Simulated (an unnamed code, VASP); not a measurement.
TaF4 in VASP and in the unnamed code

File INCAR:

```
SYSTEM = TaF4
PREC = Accurate
ENCUT = 600
EDIFF = 1E-6
ISMEAR = 0
SIGMA = 0.1
LREAL = .FALSE.
LASPH = .TRUE.
NELM = 60
ALGO = Normal
ISIF = 3
LWAVE = .FALSE.
LCHARG = .FALSE.
GGA = PE
IBRION = 2
NSW = 90
EDIFFG = -0.04
```

File KPOINTS:

```
regular mesh
0
G
  4 4 4
  0 0 0
```

POSCAR

```
TaF4
1.0
    0.0000000000      3.3179984600      3.3179984600
    3.3179984600      0.0000000000      3.3179984600
    3.3179984600      3.3179984600      0.0000000000
Ta F
1 4
Direct
    0.5000000000      0.5000000000      0.5000000000
    0.8978501100      0.8978501100      0.8978501100
    0.8978501100      0.8978501100      0.3064496700
    0.8978501100      0.3064496700      0.8978501100
    0.3064496700      0.8978501100      0.8978501100
```

Input for the unnamed code:

```yaml
crystal:
  lattice:
    - [0.0, 3.31799846, 3.31799846]
    - [3.31799846, 0.0, 3.31799846]
    - [3.31799846, 3.31799846, 0.0]
  atoms:
    - { symbol: Ta, position: [0.5, 0.5, 0.5] }
    - { symbol: F, position: [0.89785011, 0.89785011, 0.89785011] }
    - { symbol: F, position: [0.89785011, 0.89785011, 0.30644967] }
    - { symbol: F, position: [0.89785011, 0.30644967, 0.89785011] }
    - { symbol: F, position: [0.30644967, 0.89785011, 0.89785011] }
basis:
  ecutwfc: 420
kpoints:
  mp_grid: { grid: [4, 4, 4] }
hamiltonian:
  xc: pbe
scf:
  occupations: { method: gaussian, width: 0.1 }
  lower_state_search: "off"
output:
  forces: true
  stress: true
  eigenvalues: true
relax:
  adjacent_minimum: "off"
  f_tol: 0.04
  max_steps: 70
  cell: { stress_tol: 0.4 }
```

Alike in both runs: task relaxation of cell and atoms; functional PBE; k mesh 4 × 4 × 4; occupations gaussian, width 0.1 eV; no spin polarisation.

|  | VASP | unnamed code |
| --- | --- | --- |
| version | VASP 6.6.1 | unnamed code |
| potentials or method | VASP PAW PBE potentials, release 64 (Ta_pv, F) | scalar-relativistic, plane waves, PAW |
| plane-wave cutoff (eV) | 600 | 420 |
| valence electrons in the cell | 39 | 41 |

|  | VASP | unnamed code | unnamed code less VASP |
| --- | --- | --- | --- |
| gap on the k mesh at the Fermi level, each at its own relaxed structure (eV) | none | none | - |
| relaxed volume (Å³/atom) | 11.14 | 11.15 | +0.014 |
| relaxed cell length with the largest relative difference (Å) | 4.286 | 4.288 | +0.0019 |
| energy change over the relaxation (meV/atom) | -994 | -988 | +5.4 |

A gap of «none» marks a metal or a gap that the smearing closes. The two sets of potentials don't hold the same shells in valence.

Caveats: the k mesh is coarse (spacing up to 0.41 Å⁻¹), so the values aren't converged; the volume moved by over 15 % (VASP); an odd number of electrons without spin polarisation forces a metal; a magnetic or distorted state may lie lower. Spin-orbit coupling is left out, which matters for the levels of Ta.

Time and hardware:

- unnamed code: 21 s of wall time on 1 thread of an Intel Xeon Platinum 8259CL (Skylake/Cascade Lake), started by `dft run input.yaml --threads 1 --pin off --max-ram 2048MiB --backend cpu --events-out ev --progress --plain --runs-dir out`.

Each time is that of a single run on a shared host, so it is rough. The unnamed code's time covers its whole relaxation, of 8 steps. The unnamed code was a development build. These times show the scale of the cost.
